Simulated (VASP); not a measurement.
# Mesh, vacuum, cutoff and functional for Na(111)

Aim: find which settings matter for a slab model of Na(111), and what they cost.

Program: VASP 6.6.1. Level of theory: PBE; plane waves and PAW (Na), in the first sound run; inputs show where later runs differ. Results are calculated unless marked as measured.

## Step 1: Set-up

The cell holds 11 atoms: 11 Na. Its edges and angles: a = 5.982 Å, b = 5.982 Å, c = 30.211 Å, α = 90.0°, β = 90.0°, γ = 60.0°. Vacuum lies along c.

## Step 2: The base run

The base run sets the number that all others are held against.

Contents of INCAR:

```
SYSTEM = Na
PREC = Normal
ENCUT = 350
EDIFF = 1E-06
NELM = 120
ISMEAR = 1
SIGMA = 0.1
LREAL = .FALSE.
ALGO = Normal
GGA = PE
NBANDS = 16
LORBIT = 11
LWAVE = .FALSE.
LCHARG = .FALSE.
KPAR = 4
IDIPOL = 3
LDIPOL = .TRUE.
DIPOL = 0.5 0.5 0.5
LVHAR = .TRUE.
LVACPOTAV = .TRUE.
NEDOS = 1500
```

Contents of POSCAR:

```
Na
1.0
    5.9821233688      0.0000000000      0.0000000000
    2.9910616844      5.1806708060      0.0000000000
    0.0000000000      0.0000000000     30.2109581934
Na
11
Direct
    0.6666666667      0.6666666667      0.2979051489
    0.0000000000      0.0000000000      0.3383241191
    0.3333333333      0.3333333333      0.3787430894
    0.6666666667      0.6666666667      0.4191620596
    0.0000000000      0.0000000000      0.4595810298
    0.3333333333      0.3333333333      0.5000000000
    0.6666666667      0.6666666667      0.5404189702
    0.0000000000      0.0000000000      0.5808379404
    0.3333333333      0.3333333333      0.6212569106
    0.6666666667      0.6666666667      0.6616758809
    0.0000000000      0.0000000000      0.7020948511
```

Contents of KPOINTS:

```
Automatic mesh
0
Gamma
6 6 1
0 0 0
```

The projector-augmented-wave data sets are Na (PBE family, release 64).

On the command line:

```sh
mpirun -np 4 vasp_std
```

The program printed:

```text
[banner, memory and clock lines left out]
running    4 mpi-ranks, on    1 nodes
 distrk:  each k-point on    1 cores,    4 groups
 distr:  one band on    1 cores,    1 groups

 POSCAR found type information on POSCAR Na
 POSCAR found :  1 types and      11 ions
 LDA part: xc-table for (Slater+PW92), standard interpolation
 POSCAR, INCAR and KPOINTS ok, starting setup
 FFT: planning ... GRIDC
 FFT: planning ... GRID_SOFT
 FFT: planning ... GRID
 WAVECAR not read
 entering main loop
       N       E                     dE             d eps       ncg     rms          rms(c)
DAV:   1    -0.907043614332E+00   -0.90704E+00   -0.14932E+03   224   0.254E+02
DAV:   2    -0.133278384590E+02   -0.12421E+02   -0.11421E+02   312   0.381E+01
DAV:   3    -0.139317234217E+02   -0.60388E+00   -0.59267E+00   304   0.932E+00
DAV:   4    -0.139633582608E+02   -0.31635E-01   -0.31619E-01   368   0.218E+00
DAV:   5    -0.139649531103E+02   -0.15948E-02   -0.15948E-02   384   0.509E-01    0.126E+00
DAV:   6    -0.134531963560E+02    0.51176E+00   -0.10989E+00   320   0.225E+00    0.689E-01
DAV:   7    -0.134011160204E+02    0.52080E-01   -0.11045E-01   288   0.773E-01    0.476E-01
DAV:   8    -0.133485844734E+02    0.52532E-01   -0.16060E-01   296   0.887E-01    0.134E-01
DAV:   9    -0.133529016705E+02   -0.43172E-02   -0.28523E-02   264   0.551E-01    0.105E-01
DAV:  10    -0.133521187476E+02    0.78292E-03   -0.50903E-03   256   0.221E-01    0.404E-02
DAV:  11    -0.133521625039E+02   -0.43756E-04   -0.16225E-03   328   0.102E-01    0.365E-02
DAV:  12    -0.133526351242E+02   -0.47262E-03   -0.15406E-03   240   0.102E-01    0.154E-02
DAV:  13    -0.133530672174E+02   -0.43209E-03   -0.32773E-04   256   0.561E-02    0.108E-02
DAV:  14    -0.133535176812E+02   -0.45046E-03   -0.21343E-04   248   0.377E-02    0.477E-03
DAV:  15    -0.133535177498E+02   -0.68542E-07   -0.12957E-05   312   0.123E-02    0.298E-03
DAV:  16    -0.133535668502E+02   -0.49100E-04   -0.23405E-05   264   0.107E-02    0.109E-03
DAV:  17    -0.133535689221E+02   -0.20719E-05   -0.25875E-06   288   0.451E-03    0.724E-04
DAV:  18    -0.133535818742E+02   -0.12952E-04   -0.14681E-06   256   0.252E-03    0.340E-04
DAV:  19    -0.133535881014E+02   -0.62273E-05   -0.43224E-07   248   0.154E-03    0.393E-04
DAV:  20    -0.133535956048E+02   -0.75034E-05   -0.48950E-07   224   0.134E-03    0.782E-05
DAV:  21    -0.133535959911E+02   -0.38627E-06   -0.24189E-08   256   0.539E-04
|                                                                             |
|           W    W    AA    RRRRR   N    N  II  N    N   GGGG   !!!           |
|           W    W   A  A   R    R  NN   N  II  NN   N  G    G  !!!           |
|           W    W  A    A  R    R  N N  N  II  N N  N  G       !!!           |
|           W WW W  AAAAAA  RRRRR   N  N N  II  N  N N  G  GGG   !            |
|           WW  WW  A    A  R   R   N   NN  II  N   NN  G    G                |
|           W    W  A    A  R    R  N    N  II  N    N   GGGG   !!!           |
|                                                                             |
|     Did not find any points to average over, which means that no vacuum     |
|     field-free region was found. Please increase the size of  your cell     |
|     in the dimension of the dipole correction to obtain accurate            |
|     workfunction values.                                                    |
|                                                                             |

   1 F= -.13353596E+02 E0= -.13355102E+02  d E =0.451875E-02
```

Run time: 28 s. Hardware: 4 MPI ranks of Intel Xeon Platinum 8259CL at 2.50GHz (Skylake/Cascade Lake), shared host; peak memory 1.3 GiB; 1.7 min of CPU time.

Lines that name or quote the potential files are left out of all logs, and their timing lines are given in words.

OUTCAR, selected parts (step 2):

```text
ion  position               nearest neighbor table
   1  0.667  0.667  0.298-   2 3.66   2 3.66   2 3.66   4 3.66
   2  0.000  0.000  0.338-   1 3.66   1 3.66   1 3.66   3 3.66   3 3.66   3 3.66   5 3.66
   3  0.333  0.333  0.379-   6 3.66   4 3.66   4 3.66   4 3.66   2 3.66   2 3.66   2 3.66
   4  0.667  0.667  0.419-   7 3.66   5 3.66   3 3.66   3 3.66   5 3.66   5 3.66   3 3.66   1 3.66

  LATTYP: Found a hexagonal cell.
 ALAT       =     5.9821233688
 C/A-ratio  =     5.0502064786

 Subroutine GETGRP returns: Found 12 space group operations
 (whereof  6 operations were pure point group operations)

The static configuration has the point symmetry C_3v.
 The point group associated with its full space group is D_3d.

 Found      7 irreducible k-points:

   k-points           NKPTS =      7   k-points in BZ     NKDIM =      7   number of bands    NBANDS=     16

   dimension x,y,z NGX =    28 NGY =   28 NGZ =  140
   dimension x,y,z NGXF=    56 NGYF=   56 NGZF=  280

   ENCUT  =  350.0 eV  25.72 Ry    5.07 a.u.   9.13  9.13 46.08*2*pi/ulx,y,z

   NELECT =      11.0000    total number of electrons

 k-points in reciprocal lattice and weights: Automatic mesh
   0.00000000  0.00000000  0.00000000       0.028
   0.16666667  0.00000000  0.00000000       0.167
   0.33333333 -0.00000000  0.00000000       0.167
   0.50000000  0.00000000  0.00000000       0.083
   0.33333333  0.16666667  0.00000000       0.167
   0.50000000  0.16666667  0.00000000       0.333
  -0.33333333  0.33333333  0.00000000       0.056

 dipolmoment           0.000000      0.000000      0.000000 electrons x Angstroem

 average (electrostatic) potential at core
       1 -46.1277       2 -45.7814       3 -45.6987       4 -45.6131       5 -45.6156
       6 -45.6250       7 -45.6155       8 -45.6131       9 -45.6987      10 -45.7814
      11 -46.1277

 E-fermi :  -1.0652

 k-point     1 :       0.0000    0.0000    0.0000
  band No.  band energies     occupation
      1      -4.2093      2.00000
      2      -3.7423      2.00000
      3      -2.9957      2.00000
      4      -2.0591      2.00000
      5      -1.0555      0.83613
      6      -0.0728     -0.00000
      7       0.7777     -0.00000
      8       1.0302      0.00000
      9       1.0302      0.00000
     10       1.0669      0.00000
    ...

 k-point     2 :       0.1667    0.0000    0.0000
  band No.  band energies     occupation
      1      -4.0501      2.00000
      2      -3.5841      2.00000
      3      -2.8393      2.00000
      4      -1.9056      2.00000
      5      -0.9059     -0.04670
      6      -0.3505     -0.00000
      7       0.0551     -0.00000
      8       0.1096     -0.00000
      9       0.3308     -0.00000
    ...

 k-point     3 :       0.3333   -0.0000    0.0000
  band No.  band energies     occupation
    ...
      2      -3.1122      2.00000
      3      -2.3746      2.00000
      4      -1.7048      2.00000
      5      -1.4613      2.00000
      6      -1.2342      2.03805
      7      -0.5248     -0.00000
      8      -0.4499     -0.00000
      9      -0.0995     -0.00000
     10       0.3004     -0.00000
     11       0.3279     -0.00000
    ...

  Total       -0.8592533     -0.8592533     -1.2746821     -0.0000000     -0.0000000     -0.0000000
  in kB       -1.4703676     -1.4703676     -2.1812559     -0.0000000     -0.0000000     -0.0000000
  external PRESSURE =      -1.7073304 kB  Pullay stress =       0.0000000 kB

  energy-cutoff  :      350.00
  volume of cell :      936.28
      direct lattice vectors                 reciprocal lattice vectors
     5.982123369  0.000000000  0.000000000     0.167164724 -0.096512598  0.000000000
     2.991061684  5.180670806  0.000000000     0.000000000  0.193025196  0.000000000
     0.000000000  0.000000000 30.210958193     0.000000000  0.000000000  0.033100572

 POSITION                                       TOTAL-FORCE (eV/Angst)
 -----------------------------------------------------------------------------------
      5.98212      3.45378      9.00000         0.000000      0.000000      0.099376
      0.00000      0.00000     10.22110         0.000000      0.000000      0.065678
      2.99106      1.72689     11.44219        -0.000000      0.000000     -0.059211
      5.98212      3.45378     12.66329        -0.000000      0.000000     -0.028939
      0.00000      0.00000     13.88438        -0.000000      0.000000     -0.000949
      2.99106      1.72689     15.10548         0.000000      0.000000     -0.000000
      5.98212      3.45378     16.32657         0.000000     -0.000000      0.000949
      0.00000      0.00000     17.54767         0.000000     -0.000000      0.028939
      2.99106      1.72689     18.76877         0.000000      0.000000      0.059211
      5.98212      3.45378     19.98986        -0.000000     -0.000000     -0.065678
      0.00000      0.00000     21.21096        -0.000000     -0.000000     -0.099376
 -----------------------------------------------------------------------------------
    total drift:                                0.000000      0.000000     -0.000000

  FREE ENERGIE OF THE ION-ELECTRON SYSTEM (eV)
  ---------------------------------------------------
  free  energy   TOTEN  =       -13.3535959911 eV

  energy  without entropy=      -13.3581147438  energy(sigma->0) =      -13.35510224

 vacuum level on the upper side and lower side of the slab         1.404         1.404

 total charge
# of ion       s       p       d       tot
------------------------------------------
    1        0.104   0.012   0.000   0.116
    2        0.102   0.021   0.000   0.123
    3        0.092   0.024   0.000   0.116
    4        0.093   0.026   0.000   0.119
    5        0.096   0.025   0.000   0.121
    6        0.093   0.026   0.000   0.119
    7        0.096   0.025   0.000   0.121
    8        0.093   0.026   0.000   0.119
    9        0.092   0.024   0.000   0.116
   10        0.102   0.021   0.000   0.123
   11        0.104   0.012   0.000   0.116
--------------------------------------------------
tot          1.066   0.241   0.000   1.308

[... 3 further parts left out ...]
```

This run has no spin polarisation. Its electron count is odd, so without a moment it is a metal by construction. The data set Na keeps the semicore shell frozen, which is cheaper and a little less accurate.

Numbers from this step:

| Quantity | Value |
| --- | --- |
| electronic cycles | 21 |
| electrons | 11 |
| free energy (TOTEN) | -13.35 eV |
| energy at zero smearing | -13.36 eV |
| Fermi energy | -1.065 eV |
| labelled metallic, from the levels on this mesh | yes |
| dipole moment | 0, 0, 0 e·Å |
| vacuum levels | 1.404, 1.404 eV |
| work functions of the upper and lower face | 2.469, 2.469 eV |
| highest filled level below the vacuum | 2.469 eV |

The planar average of the electrostatic potential oscillates, so the rows of the table below give means over windows of 1.19 Å about each position, cut where the curve ends. Its maxima inside the range that stand out by 2 % of the span (Å: eV): 9.6: -0.437, 10.8: -0.385, 12.1: -0.378, 13.3: -0.339, 14.5: -0.370, 15.8: -0.370, 16.9: -0.339, 18.1: -0.378, 19.4: -0.385, 20.6: -0.437. Its minima: 9.1: -0.743, 10.2: -0.877, 11.4: -0.848, 12.6: -0.821, 13.9: -0.812, 15.1: -0.850, 16.3: -0.812, 17.6: -0.821, 18.8: -0.848, 20.0: -0.877, 21.1: -0.743.

Zero at the Fermi level. Planar average of the electrostatic potential against height; means over each step:

height (Å), planar average of the electrostatic potential (eV) and a bar from the least value:
```
     0.59       2.47 ##############################
     1.78       2.47 ##############################
     2.97       2.47 ##############################
     4.17       2.47 ##############################
     5.35       2.46 ##############################
     6.54       2.38 #############################
     7.73       1.85 ########################
     8.93      -0.27 ####
    10.12      -0.64 
    11.30      -0.60 
    12.49      -0.59 #
    13.69      -0.57 #
    14.88      -0.60 
    16.06      -0.58 #
    17.25      -0.57 #
    18.44      -0.60 
    19.63      -0.61 
    20.82      -0.57 #
    22.01       1.11 #################
    23.20       2.28 ############################
    24.39       2.45 ##############################
    25.58       2.47 ##############################
    26.77       2.47 ##############################
    27.96       2.47 ##############################
    29.15       2.47 ##############################
```

Density of states in the PAW spheres, an atom over height of the layer and energy from the Fermi level.

Values in states/eV, 22 rows by 11 columns, each cell a mean:
```
0.069 0.070 0.060 0.052 0.039 0.034 0.039 0.052 0.060 0.070 0.069
0.091 0.077 0.072 0.076 0.087 0.092 0.087 0.076 0.072 0.077 0.091
0.050 0.036 0.030 0.035 0.035 0.036 0.035 0.035 0.030 0.036 0.050
0.076 0.072 0.062 0.051 0.053 0.038 0.053 0.051 0.062 0.072 0.076
0.038 0.043 0.042 0.048 0.055 0.067 0.055 0.048 0.042 0.043 0.038
0.046 0.055 0.043 0.038 0.035 0.039 0.035 0.038 0.043 0.055 0.046
0.025 0.035 0.037 0.039 0.039 0.039 0.039 0.039 0.037 0.035 0.025
0.016 0.027 0.032 0.031 0.024 0.020 0.024 0.031 0.032 0.027 0.016
0.009 0.017 0.023 0.028 0.029 0.028 0.029 0.028 0.023 0.017 0.009
0.002 0.004 0.007 0.010 0.012 0.013 0.012 0.010 0.007 0.004 0.002
0.000 0.000 0.000 0.000 0.000 0.000 0.000 0.000 0.000 0.000 0.000
0.000 0.000 0.000 0.000 0.000 0.000 0.000 0.000 0.000 0.000 0.000
0.000 0.000 0.000 0.000 0.000 0.000 0.000 0.000 0.000 0.000 0.000
0.000 0.000 0.000 0.000 0.000 0.000 0.000 0.000 0.000 0.000 0.000
0.000 0.000 0.000 0.000 0.000 0.000 0.000 0.000 0.000 0.000 0.000
0.000 0.000 0.000 0.000 0.000 0.000 0.000 0.000 0.000 0.000 0.000
0.000 0.000 0.000 0.000 0.000 0.000 0.000 0.000 0.000 0.000 0.000
0.000 0.000 0.000 0.000 0.000 0.000 0.000 0.000 0.000 0.000 0.000
0.000 0.000 0.000 0.000 0.000 0.000 0.000 0.000 0.000 0.000 0.000
0.000 0.000 0.000 0.000 0.000 0.000 0.000 0.000 0.000 0.000 0.000
0.000 0.000 0.000 0.000 0.000 0.000 0.000 0.000 0.000 0.000 0.000
0.000 0.000 0.000 0.000 0.000 0.000 0.000 0.000 0.000 0.000 0.000
```
Columns: height of the layer (Å) from 9 to 21.2; rows upwards: energy from the Fermi level (eV) from -7.9 to 0.5.

Force by atom:

| atom | x (eV/Å) | y (eV/Å) | z (eV/Å) | size |
| --- | --- | --- | --- | --- |
| Na1 | 0.0000 | 0.0000 | 0.0994 | 0.0994 |
| Na2 | 0.0000 | 0.0000 | 0.0657 | 0.0657 |
| Na3 | 0.0000 | 0.0000 | -0.0592 | 0.0592 |
| Na4 | 0.0000 | 0.0000 | -0.0289 | 0.0289 |
| Na5 | 0.0000 | 0.0000 | -0.0009 | 0.0009 |
| Na6 | 0.0000 | 0.0000 | 0.0000 | 0.0000 |
| Na7 | 0.0000 | 0.0000 | 0.0009 | 0.0009 |
| Na8 | 0.0000 | 0.0000 | 0.0289 | 0.0289 |
| Na9 | 0.0000 | 0.0000 | 0.0592 | 0.0592 |
| Na10 | 0.0000 | 0.0000 | -0.0657 | 0.0657 |
| Na11 | 0.0000 | 0.0000 | -0.0994 | 0.0994 |

The highest filled level lies 2.47 eV below the vacuum at the upper face.

Only the dipole across the slab is computed (IDIPOL = 3); zeros along the plane are no results.

The map of layer states is cut here 0.5 eV above the Fermi level, so it leaves out the states above that.

[end of part 1 of 5]

[Lines on the potential files, build, host, timing and source positions are cut from VASP's logs without a mark.]

[Logs are printed without paths, hosts, clocks, repeated set-up lines and the standing remarks that a program may print on its own settings, such as how far it seeks lower states.]

[Hosts, paths, dates, database ids (printed as entryN), source tags and the programs' standing remarks are cut or masked in the printed files.]

[In band tables of VASP the shares of atoms and orbitals are scaled to a sum of 1 inside the atoms' spheres.]

[Runs that stopped without an error message from VASP are left out.]
